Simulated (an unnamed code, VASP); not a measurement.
TaTeSe: VASP beside the unnamed code

```
Ta Se Te
1.0
     3.54917    0.00000    0.00000
    -1.77458    3.07367    0.00000
     0.00000    0.00000   24.50044
Ta Se Te
2 2 2
Cartesian
  0.0000 0.0000 6.4019
  -1.7746 1.0246 13.2221
  0.0000 2.0491 8.0002
  -1.7746 3.0737 14.8204
  1.7746 1.0246 4.5000
  0.0000 2.0491 11.3202
```

Alike in both runs: task single point; functional PBE; dispersion D3(BJ); k mesh 9 × 9 × 1; occupations gaussian, width 0.1 eV; no spin polarisation.

|  | VASP | unnamed code |
| --- | --- | --- |
| version | VASP 6.6.1 | unnamed code |
| potentials or method | VASP PAW PBE potentials, release 64 (Ta_pv, Se, Te) | scalar-relativistic, plane waves, PAW |
| plane-wave cutoff (eV) | 520 | 420 |
| valence electrons in the cell | 46 | 90 |

|  | VASP | unnamed code | unnamed code less VASP |
| --- | --- | --- | --- |
| gap on the k mesh at the Fermi level (eV) | none | none | - |
| rms of the force components (eV/Å) | 0.094 | 0.097 | +0.0035 |
| work function, face that differs most (eV) | 4.28 | 4.27 | -0.007 |

A gap of «none» marks a metal or a gap that the smearing closes. The functional is the same, so the differences come from potentials, cutoffs and numerics. The two sets of potentials don't hold the same shells in valence.

The runs have no spin-orbit coupling, so splittings on Ta, Te are missing.

How long it took:

|  | VASP | unnamed code |
| --- | --- | --- |
| wall time | not given | 16 s |
| run on | 1 core | 1 thread |
| processor | Intel Xeon Platinum 8488C (Sapphire Rapids) | Arm Neoverse V1 |
| launch command | `mpirun -np 1 vasp_std > vasp.out` | `dft run input.yaml --threads 1 --pin off --max-ram 3072MiB --backend cpu --events-out ev --progress --plain --runs-dir out` |

Each time is that of a single run on a shared host, so it is rough. A run may also have computed things that aren't shown. The unnamed code was a development build.
